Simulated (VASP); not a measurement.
Given:

```
CuF
1.0
    2.67827     0.00000     0.00000
   -1.33913     2.31945     0.00000
    0.00000     0.00000     6.75540
Cu F
2 2
Direct
  0.33333   0.66667   0.04770
  0.66667   0.33333   0.54770
  0.33333   0.66667   0.32730
  0.66667   0.33333   0.82730
```

Computed with PBEsol GGA, VASP's PBE PAW potentials (set 64) (plane waves; VASP). Numerical set-up: 620 eV cut-off, 9×9×4 Γ-centred mesh, Gaussian smearing of 0.050 eV, potentials Cu F.

Energy and stress use the plane-wave basis of the starting cell.

Question: The ions, cell shape and volume at an external pressure of 10.0 GPa are relaxed. Which structure does the run end with?

Answer: 
```
CuF
1.0
    2.62366     0.00000     0.00000
   -1.31183     2.27215     0.00000
    0.00000     0.00000     6.74236
Cu F
2 2
Cartesian
  0.00000   1.51477   0.32578
  1.31183   0.75738   3.69696
  0.00000   1.51477   2.20260
  1.31183   0.75738   5.57378
```
Space group P6_3mc (186), at a tolerance of 0.03 Å.

Question: How do energy and volume change from the first to the last step?

Answer: The energy (σ→0) changes by +20.7 meV/atom and the volume by -4.2 %, in 7 ionic steps.

| step | E(σ→0) (eV) | max force (eV/Å) | pressure (GPa) | volume (Å³) |
|---|---|---|---|---|
| 1 | -15.9827 | 0.004 | 5.04 | 41.97 |
| 2 | -15.8791 | 0.040 | 12.47 | 40.02 |
| 3 | -15.9196 | 0.028 | 10.03 | 40.60 |
| 4 | -15.9075 | 0.102 | 10.01 | 40.34 |
| 5 | -15.9054 | 0.118 | 9.97 | 40.30 |
| 6 | -15.9009 | 0.021 | 10.15 | 40.21 |
| 7 | -15.9001 | 0.007 | 10.23 | 40.19 |

The structure was generated: CuF was put into the wurtzite type (P6_3mc), which need not be its known phase. This run relaxes it under an external pressure of 10 GPa. Symmetry was kept, so distortions that lower it aren't found.
